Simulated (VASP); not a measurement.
OSZICAR of a VASP run on NaBr (rock salt):

OSZICAR:
```
       N       E                     dE             d eps       ncg     rms          rms(c)
DAV:   1     0.802251028737E+02    0.80225E+02   -0.69939E+03   646   0.118E+03
DAV:   2     0.100756564048E+01   -0.79218E+02   -0.73846E+02   711   0.244E+02
DAV:   3    -0.631682058246E+01   -0.73244E+01   -0.72708E+01   776   0.750E+01
DAV:   4    -0.648453515794E+01   -0.16771E+00   -0.16748E+00   704   0.122E+01
DAV:   5    -0.648707622279E+01   -0.25411E-02   -0.25408E-02   740   0.150E+00    0.153E+00
DAV:   6    -0.637373519131E+01    0.11334E+00   -0.18241E-01   722   0.332E+00    0.882E-01
DAV:   7    -0.636116844530E+01    0.12567E-01   -0.75508E-02   807   0.198E+00    0.499E-01
DAV:   8    -0.636364554234E+01   -0.24771E-02   -0.53641E-03   683   0.806E-01    0.112E-01
DAV:   9    -0.636360033171E+01    0.45211E-04   -0.11970E-04   743   0.115E-01    0.553E-02
DAV:  10    -0.636363267845E+01   -0.32347E-04   -0.68338E-05   689   0.728E-02    0.842E-03
DAV:  11    -0.636363191225E+01    0.76620E-06   -0.49497E-06   731   0.223E-02    0.142E-03
DAV:  12    -0.636363201268E+01   -0.10043E-06   -0.20285E-07   716   0.416E-03    0.663E-04
DAV:  13    -0.636363203215E+01   -0.19473E-07   -0.33827E-08   627   0.141E-03
   1 F= -.63636320E+01 E0= -.63636320E+01  d E =-.201132E-14
```

Q: Which electronic solver shows in the log?

A: It is blocked Davidson (ALGO = Normal, or the opening steps of other solvers). The INCAR had ALGO = Normal.

Q: Can the final energy be trusted as converged?

A: Self-consistency was reached. It stopped with EDIFF = 1E-7, NELM = 100 (PBEsol GGA, plane waves, VASP's PBE PAW potentials (set 64)).

The compound is NaBr in the rock salt structure. This cell is one point of a volume scan, at 1.06 of the reference volume.
